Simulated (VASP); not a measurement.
# From one sheet to two: GeS monolayer, part 3 of 7

What are the lattice, gap and band positions of GeS monolayer, and what does a second sheet change?

VASP 6.6.1, plane waves and PAW; the level of theory is named at each step.

So far. Step 2 (Relaxing the monolayer): The run ended after 15 ionic steps, 0.031 eV below its first step, once forces and stress met EDIFFG = -0.015. Step 3 (A second relaxation): The start already met the threshold, so nothing moved.

## Step 4: Vacuum level and density of states (continued)

Level of this step: optB86b-vdW; plane waves and PAW (Ge, S) (VASP).

ELF in the ca plane at fractional y = 0.000, with atoms of Ge and S within 0.2 Å of it. It is the smooth field of the valence electrons, not physical close to the nuclei.

Values, 6 rows by 16 columns, each cell a mean:
```
0.00 0.00 0.00 0.00 0.00 0.01 0.22 0.74 0.71 0.58 0.75 0.89 0.55 0.08 0.01 0.00
0.00 0.00 0.00 0.00 0.00 0.00 0.04 0.33 0.57 0.19 0.14 0.19 0.05 0.00 0.00 0.00
0.00 0.00 0.00 0.00 0.00 0.00 0.01 0.05 0.09 0.04 0.06 0.03 0.00 0.00 0.00 0.00
0.00 0.00 0.00 0.00 0.00 0.00 0.01 0.14 0.22 0.12 0.32 0.28 0.07 0.01 0.00 0.00
0.00 0.00 0.00 0.00 0.00 0.01 0.18 0.73 0.80 0.53 0.71 0.86 0.52 0.07 0.02 0.00
0.00 0.00 0.00 0.00 0.00 0.02 0.39 0.85 0.64 0.78 0.85 0.97 0.81 0.29 0.01 0.00
```
Columns run along c (16.0 Å, from fractional 0.08 to 0.81 of the cell), rows up along a (4.2 Å). Atoms in or near the plane, at fractional coordinates: Ge at (0.56, 0.11), S at (0.45, 0.01).

The map of layer states is cut here 0.5 eV above the Fermi level, so it leaves out the states above that.

The vacuum level lies 4.93 eV above the highest filled level at the upper face; both faces agree, as the slab has next to no dipole.

The program found no field-free point at its default tolerance, but its printed level agrees with the flat part of the planar average.

## Step 5: The slab in a field, field -0.1

A field across the slab, with the atoms held, gives the electronic response: the dipole changes linearly with the field, and the energy has a linear term from the slab's own dipole and a quadratic one from its polarisability.

INCAR

```
SYSTEM = GeS
PREC = Normal
ENCUT = 350
EDIFF = 1E-06
NELM = 120
ISMEAR = 0
SIGMA = 0.03
LREAL = .FALSE.
ALGO = Fast
GGA = MK
AGGAC = 0
LUSE_VDW = .TRUE.
PARAM1 = 0.1234
PARAM2 = 1
LASPH = .TRUE.
NBANDS = 16
LORBIT = 11
LWAVE = .FALSE.
LCHARG = .FALSE.
KPAR = 4
IDIPOL = 3
LDIPOL = .TRUE.
DIPOL = 0.5 0.5 0.5
EFIELD = -0.1
```

POSCAR

```
GeS
1.0
    4.2098792637      0.0000000000      0.0000000000
    0.0000000000      3.7312566878      0.0000000000
    0.0000000000      0.0000000000     22.0000000000
Ge S
2 2
Direct
    0.1124215702      0.0000000000      0.5584081553
    0.6124215702      0.5000000000      0.4415918447
    0.5075784298      0.5000000000      0.5496659840
    0.0075784298      0.0000000000      0.4503340160
```

KPOINTS

```
Automatic mesh
0
Gamma
7 8 1
0 0 0
```

PAW data sets: Ge and S (PBE family, release 64).

Launch:

```console
$ mpirun -np 4 vasp_std
```

Log:

```text
[... set-up lines as in an earlier step ...]
 entering main loop
       N       E                     dE             d eps       ncg     rms          rms(c)
DAV:   1     0.126517987024E+03    0.12652E+03   -0.50475E+03   640   0.635E+02
DAV:   2     0.666897607571E+01   -0.11985E+03   -0.11304E+03   936   0.137E+02
DAV:   3    -0.125660863766E+02   -0.19235E+02   -0.19075E+02   856   0.649E+01
DAV:   4    -0.131875045084E+02   -0.62142E+00   -0.61888E+00   912   0.140E+01
DAV:   5    -0.132020504838E+02   -0.14546E-01   -0.14534E-01   864   0.209E+00    0.847E+00
RMM:   6    -0.126906812447E+02    0.51137E+00   -0.91207E-01   658   0.400E+00    0.556E+00
RMM:   7    -0.126891911535E+02    0.14901E-02   -0.40124E-01   725   0.284E+00    0.155E+00
RMM:   8    -0.126674009882E+02    0.21790E-01   -0.57455E-02   731   0.128E+00    0.196E-01
RMM:   9    -0.126653688262E+02    0.20322E-02   -0.50037E-03   825   0.468E-01    0.822E-02
RMM:  10    -0.126627410297E+02    0.26278E-02   -0.35531E-03   826   0.287E-01    0.463E-02
RMM:  11    -0.126621249632E+02    0.61607E-03   -0.10794E-03   891   0.150E-01    0.591E-02
RMM:  12    -0.126607261846E+02    0.13988E-02   -0.65439E-04   842   0.126E-01    0.503E-02
RMM:  13    -0.126607334415E+02   -0.72569E-05   -0.29592E-04   819   0.908E-02    0.172E-02
RMM:  14    -0.126607881733E+02   -0.54732E-04   -0.19840E-04   817   0.101E-01    0.840E-03
RMM:  15    -0.126608674565E+02   -0.79283E-04   -0.37151E-05   780   0.332E-02    0.421E-03
RMM:  16    -0.126609708918E+02   -0.10344E-03   -0.25566E-05   769   0.250E-02    0.456E-03
RMM:  17    -0.126610080822E+02   -0.37190E-04   -0.82354E-06   717   0.117E-02    0.172E-03
RMM:  18    -0.126610405617E+02   -0.32479E-04   -0.44646E-06   716   0.893E-03    0.624E-04
RMM:  19    -0.126610458613E+02   -0.52996E-05   -0.17100E-06   640   0.483E-03    0.895E-04
RMM:  20    -0.126610477137E+02   -0.18524E-05   -0.10129E-06   652   0.381E-03    0.202E-04
RMM:  21    -0.126610480318E+02   -0.31809E-06   -0.23200E-07   465   0.192E-03
   1 F= -.12661048E+02 E0= -.12661048E+02  d E =-.966807E-15
```

Wall time 48 s (4 MPI ranks of AMD EPYC 9R45, shared host); peak memory 1.7 GiB.

From OUTCAR (step 5):

```text
   NELECT =      20.0000    total number of electrons

 dipolmoment           0.000000      0.000000     -0.042762 electrons x Angstroem

 E-fermi :  -2.6983

 k-point     1 :       0.0000    0.0000    0.0000
  band No.  band energies     occupation
    ...
      6      -6.3646      2.00000
      7      -5.9444      2.00000
      8      -4.5498      2.00000
      9      -4.4831      2.00000
     10      -2.9501      2.00000
     11      -1.2685      0.00000
     12       0.2222      0.00000
     13       0.8140      0.00000
     14       1.0104      0.00000
     15       1.6280      0.00000
    ...

Total vdW correction in eV:      3.5146276

  Total        0.0356022      0.0277393      0.0055682      0.0000000      0.0000000      0.0081003
  in kB        0.1650595      0.1286053      0.0258155      0.0000000      0.0000000      0.0375545
  external PRESSURE =       0.1064934 kB  Pullay stress =       0.0000000 kB

 POSITION                                       TOTAL-FORCE (eV/Angst)
 -----------------------------------------------------------------------------------
      0.47328      0.00000     12.28498        -0.004956      0.000000      0.022846
      2.57822      1.86563      9.71502         0.000121      0.000000      0.023775
      2.13684      1.86563     12.09265         0.009116      0.000000     -0.011022
      0.03190      0.00000      9.90735        -0.004280      0.000000     -0.035600
 -----------------------------------------------------------------------------------
    total drift:                                0.001858      0.000000      0.000075

  FREE ENERGIE OF THE ION-ELECTRON SYSTEM (eV)
  ---------------------------------------------------
  free  energy   TOTEN  =       -12.6610480318 eV

  energy  without entropy=      -12.6610480318  energy(sigma->0) =      -12.66104803

Total vdW correction in eV:      3.5146284

 vacuum level on the upper side and lower side of the slab         2.539         0.919

[... 9 parts as in an earlier step ...]

[... 8 further parts left out ...]
```

This step gave:

```
electronic cycles              : 21
Fermi energy                   : -2.698 eV
dipole moment                  : 0, 0, -0.04276 e·Å
gap on the k-mesh              : 1.586 eV
least direct gap on the k-mesh : 1.682 eV
```

VASP counts the dipole in electrons times Å, so a positive number points the physical dipole along −c. A positive EFIELD is likewise a physical field along −c.

Energy at zero smearing: -12.66105 eV.

## Step 6: The slab in a field, field 0.1

INCAR, as its differences from that of step 5:

```diff
@@ -23,2 +23,2 @@
 DIPOL = 0.5 0.5 0.5
-EFIELD = -0.1
+EFIELD = 0.1
```

POSCAR is that of step 5.

KPOINTS is that of step 5.

Launch:

```console
$ mpirun -np 4 vasp_std
```

Log:

```text
[... set-up lines as in an earlier step ...]
 entering main loop
       N       E                     dE             d eps       ncg     rms          rms(c)
DAV:   1     0.126465055659E+03    0.12647E+03   -0.50480E+03   640   0.635E+02
DAV:   2     0.602053032632E+01   -0.12044E+03   -0.11344E+03   976   0.137E+02
DAV:   3    -0.125941895544E+02   -0.18615E+02   -0.18471E+02   832   0.645E+01
DAV:   4    -0.131908549390E+02   -0.59667E+00   -0.59509E+00   952   0.136E+01
[...]
RMM:  19    -0.126610448826E+02   -0.48073E-05   -0.16092E-06   638   0.490E-03    0.933E-04
RMM:  20    -0.126610478256E+02   -0.29431E-05   -0.11295E-06   656   0.405E-03    0.231E-04
RMM:  21    -0.126610479446E+02   -0.11895E-06   -0.30352E-07   496   0.206E-03
   1 F= -.12661048E+02 E0= -.12661048E+02  d E =-.959908E-15
```

Elapsed: 47 s, on 4 MPI ranks; peak memory 1.7 GiB.

From OUTCAR (step 6):

```text
  Total        0.0356236      0.0277320      0.0056255      0.0000000      0.0000000     -0.0080986
  in kB        0.1651587      0.1285713      0.0260810      0.0000000      0.0000000     -0.0375467
  external PRESSURE =       0.1066037 kB  Pullay stress =       0.0000000 kB

 POSITION                                       TOTAL-FORCE (eV/Angst)
 -----------------------------------------------------------------------------------
      0.47328      0.00000     12.28498         0.000115      0.000000     -0.023766
      2.57822      1.86563      9.71502        -0.004964      0.000000     -0.022856
      2.13684      1.86563     12.09265        -0.004271      0.000000      0.035632
      0.03190      0.00000      9.90735         0.009120      0.000000      0.010990
 -----------------------------------------------------------------------------------
    total drift:                                0.001880      0.000000     -0.000086

  FREE ENERGIE OF THE ION-ELECTRON SYSTEM (eV)
  ---------------------------------------------------
  free  energy   TOTEN  =       -12.6610479446 eV

  energy  without entropy=      -12.6610479446  energy(sigma->0) =      -12.66104794

[... 2 parts as in an earlier step ...]

[... 1 further part left out ...]
[key lines of the parts left out:]
E-fermi :  -2.6983
```

This step gave:

- dipole moment: 0, 0, 0.04276 e·Å

Energy at zero smearing: -12.66105 eV.

## Step 7: With spin-orbit coupling

This step: optB86b-vdW, spin-orbit coupling; plane waves and PAW (Ge, S) (VASP 6.6.1).

For heavy elements spin-orbit coupling shifts the highest filled levels.

INCAR, as its differences from that of step 6:

```diff
@@ -15,4 +15,7 @@
 LASPH = .TRUE.
-NBANDS = 16
-LORBIT = 11
+LNONCOLLINEAR = .TRUE.
+MAGMOM = 0 0 0 0 0 0 0 0 0 0 0 0
+NBANDS = 32
+GGA_COMPAT = .FALSE.
+LSORBIT = .TRUE.
 LWAVE = .FALSE.
@@ -23,2 +26 @@
 DIPOL = 0.5 0.5 0.5
-EFIELD = 0.1
```

POSCAR is that of step 6.

KPOINTS is that of step 6.

KPOINTS_OPT

```
Line mode
14
Line-mode
Reciprocal
  0.00000000   0.00000000   0.00000000 GAMMA
 -0.50000000   0.00000000   0.00000000 X

 -0.50000000   0.00000000   0.00000000 X
 -0.50000000  -0.50000000   0.00000000 S

 -0.50000000  -0.50000000   0.00000000 S
  0.00000000  -0.50000000   0.00000000 Y

  0.00000000  -0.50000000   0.00000000 Y
  0.00000000   0.00000000   0.00000000 GAMMA

  0.00000000   0.00000000   0.00000000 GAMMA
 -0.50000000  -0.50000000   0.00000000 S
```

Launch:

```console
$ mpirun -np 4 vasp_ncl
```

Log:

```text
[... set-up lines as in an earlier step ...]
 entering main loop
       N       E                     dE             d eps       ncg     rms          rms(c)
DAV:   1     0.132590883940E+03    0.13259E+03   -0.49144E+03  2240   0.640E+02
DAV:   2     0.103100953048E+02   -0.12228E+03   -0.11622E+03  3464   0.144E+02
DAV:   3    -0.121717244858E+02   -0.22482E+02   -0.22154E+02  2792   0.676E+01
DAV:   4    -0.131706676553E+02   -0.99894E+00   -0.99056E+00  2968   0.173E+01
DAV:   5    -0.131975654190E+02   -0.26898E-01   -0.26857E-01  2936   0.273E+00    0.849E+00
RMM:   6    -0.126994662252E+02    0.49810E+00   -0.87403E-01  2283   0.396E+00    0.557E+00
RMM:   7    -0.126971401252E+02    0.23261E-02   -0.38003E-01  2501   0.281E+00    0.154E+00
RMM:   8    -0.126756546256E+02    0.21485E-01   -0.49508E-02  2593   0.122E+00    0.377E-01
RMM:   9    -0.126749181661E+02    0.73646E-03   -0.53897E-03  2894   0.483E-01    0.168E-01
RMM:  10    -0.126730712750E+02    0.18469E-02   -0.22646E-03  2926   0.245E-01    0.968E-02
RMM:  11    -0.126710810271E+02    0.19902E-02   -0.18665E-03  2933   0.190E-01    0.619E-02
RMM:  12    -0.126699573604E+02    0.11237E-02   -0.83834E-04  3030   0.118E-01    0.275E-02
RMM:  13    -0.126694697464E+02    0.48761E-03   -0.48069E-04  2992   0.938E-02    0.234E-02
RMM:  14    -0.126691961673E+02    0.27358E-03   -0.14019E-04  2921   0.620E-02    0.890E-03
RMM:  15    -0.126691081618E+02    0.88005E-04   -0.42721E-05  2779   0.352E-02    0.607E-03
RMM:  16    -0.126693640855E+02   -0.25592E-03   -0.24565E-05  3027   0.228E-02    0.407E-03
RMM:  17    -0.126694638720E+02   -0.99786E-04   -0.82952E-06  2659   0.128E-02    0.172E-03
RMM:  18    -0.126694826603E+02   -0.18788E-04   -0.23440E-06  2390   0.779E-03    0.162E-03
RMM:  19    -0.126694870585E+02   -0.43982E-05   -0.13582E-06  2418   0.511E-03    0.847E-04
RMM:  20    -0.126694867521E+02    0.30641E-06   -0.83770E-07  2466   0.425E-03
   1 F= -.12669487E+02 E0= -.12669487E+02  d E =-.230285E-15  mag=    -0.0000     0.0000     0.0000
 Start KPOINTS_OPT (optional k-point list driver)
k-point batch [1-35\70]
       N       E                     dE             ncg
DAV:   1    -0.101799040297E+04   -0.13623E+05     2240
DAV:   2    -0.506056693165E+04   -0.40426E+04     3384
DAV:   3    -0.577845980162E+04   -0.71789E+03     2912
DAV:   4    -0.580782393376E+04   -0.29364E+02     3016
DAV:   5    -0.580861319118E+04   -0.78926E+00     3008
DAV:   6    -0.580864013741E+04   -0.26946E-01     3088
DAV:   7    -0.580864134285E+04   -0.12054E-02     3056
DAV:   8    -0.580864139814E+04   -0.55283E-04     3000
DAV:   9    -0.580864140125E+04   -0.31149E-05     2344
DAV:  10    -0.580864140148E+04   -0.22945E-06     1832
k-point batch [36-70\70]
       N       E                     dE             ncg
DAV:   1    -0.931207183980E+03   -0.11049E+05     2240
DAV:   2    -0.498734185288E+04   -0.40561E+04     3448
DAV:   3    -0.573931051983E+04   -0.75197E+03     2808
DAV:   4    -0.577094552821E+04   -0.31635E+02     2984
DAV:   5    -0.577182647645E+04   -0.88095E+00     2968
DAV:   6    -0.577185801093E+04   -0.31534E-01     3120
DAV:   7    -0.577185929311E+04   -0.12822E-02     3072
DAV:   8    -0.577185934541E+04   -0.52304E-04     2952
DAV:   9    -0.577185934834E+04   -0.29250E-05     2248
DAV:  10    -0.577185934854E+04   -0.20338E-06     1808
```

It took 2.7 min on 4 MPI ranks; peak memory 3.5 GiB.

Parts of OUTCAR (step 7):

```text
   k-points           NKPTS =     35   k-points in BZ     NKDIM =     35   number of bands    NBANDS=     32

   NELECT =      20.0000    total number of electrons

 dipolmoment           0.000000      0.000000     -0.000000 electrons x Angstroem

 E-fermi :  -2.6940

 k-point     1 :       0.0000    0.0000    0.0000
  band No.  band energies     occupation
    ...
     16      -4.5677      1.00000
     17      -4.4677      1.00000
     18      -4.4677      1.00000
     19      -2.9488      1.00000
     20      -2.9488      1.00000
     21      -1.2692      0.00000
     22      -1.2692      0.00000
     23       0.2212      0.00000
     24       0.2212      0.00000
     25       0.8145      0.00000
    ...

Total vdW correction in eV:      3.5147918

  Total        0.0335888      0.0234328      0.0041542      0.0000000      0.0000000      0.0000000
  in kB        0.1557246      0.1086393      0.0192595      0.0000000      0.0000000      0.0000000
  external PRESSURE =       0.0945411 kB  Pullay stress =       0.0000000 kB

 POSITION                                       TOTAL-FORCE (eV/Angst)
 -----------------------------------------------------------------------------------
      0.47328      0.00000     12.28498        -0.001791      0.000000     -0.001278
      2.57822      1.86563      9.71502        -0.001791      0.000000      0.001278
      2.13684      1.86563     12.09265         0.001791      0.000000      0.011251
      0.03190      0.00000      9.90735         0.001791      0.000000     -0.011251
 -----------------------------------------------------------------------------------
    total drift:                                0.001943      0.000000     -0.000000

  FREE ENERGIE OF THE ION-ELECTRON SYSTEM (eV)
  ---------------------------------------------------
  free  energy   TOTEN  =       -12.6694867521 eV

  energy  without entropy=      -12.6694867521  energy(sigma->0) =      -12.66948675

Total vdW correction in eV:      3.5148020

 vacuum level on the upper side and lower side of the slab         1.424         1.424

 Spin-Orbit-Coupling matrix elements
 Ion:    1  E_soc:     -0.0085753
 Ion:    2  E_soc:     -0.0085753
 Ion:    3  E_soc:     -0.0020457
 Ion:    4  E_soc:     -0.0020457

[... 7 parts as in an earlier step ...]

[... 8 further parts left out ...]
```

Numbers from this step:

```yaml
electronic_cycles: 20
free_energy_toten: -12.67 eV
fermi_energy: -2.694 eV
least_gap_on_mesh_and_path: 1.507 eV
least_direct_gap_on_mesh_and_path: 1.679 eV
dipole_moment: 0, 0, 0 e·Å
```

On-site spin-orbit energy by atom:

| atom | on-site spin-orbit energy (eV) |
| --- | --- |
| Ge1 | -0.0086 |
| Ge2 | -0.0086 |
| S3 | -0.0020 |
| S4 | -0.0020 |

The electronic bands at the labelled points (eV, zero at the valence-band top; v1 is the highest filled band, c1 the lowest empty one):

| point | v4 | v3 | v2 | v1 | c1 | c2 | c3 | c4 |
| --- | --- | --- | --- | --- | --- | --- | --- | --- |
| Γ | -1.69 | -1.69 | -0.17 | -0.17 | 1.51 | 1.51 | 3.00 | 3.00 |
| 0.46 of the way | -0.73 | -0.73 | -0.65 | -0.65 | 1.96 | 1.96 | 2.55 | 2.55 |
| X | -0.41 | -0.41 | -0.41 | -0.41 | 2.16 | 2.16 | 2.16 | 2.16 |
| 0.54 of the way | -1.32 | -1.32 | -1.27 | -1.27 | 3.17 | 3.17 | 3.25 | 3.25 |
| S | -1.55 | -1.55 | -1.52 | -1.52 | 3.52 | 3.52 | 3.56 | 3.56 |
| 0.46 of the way | -1.44 | -1.43 | -1.40 | -1.39 | 2.89 | 2.93 | 2.96 | 2.98 |
| Y | -0.98 | -0.98 | -0.95 | -0.95 | 1.85 | 1.85 | 1.89 | 1.89 |
| 0.46 of the way | -0.98 | -0.93 | -0.63 | -0.62 | 2.02 | 2.08 | 2.14 | 2.15 |
| Γ | -1.69 | -1.69 | -0.17 | -0.17 | 1.51 | 1.51 | 3.00 | 3.00 |
| 0.46 of the way | -1.14 | -1.13 | -0.51 | -0.50 | 2.22 | 2.23 | 2.66 | 2.68 |
| S | -1.55 | -1.55 | -1.52 | -1.52 | 3.52 | 3.52 | 3.56 | 3.56 |

On this path the gap is indirect, 1.51 eV, with the valence top between Γ and X and the conduction bottom at Γ. The least direct gap is 1.68 eV.

(Part 3 of 7 ends here.)

[Lines on the potential files, build, host, timing and source positions are cut from VASP's logs without a mark.]

[Logs are printed without paths, hosts, clocks, repeated set-up lines and the standing remarks that a program may print on its own settings, such as how far it seeks lower states.]

[Hosts, paths, dates, database ids (printed as entryN), source tags and the programs' standing remarks are cut or masked in the printed files.]

[Runs that stopped without an error message from VASP are left out.]

[In band tables of VASP the shares of atoms and orbitals are scaled to a sum of 1 inside the atoms' spheres.]
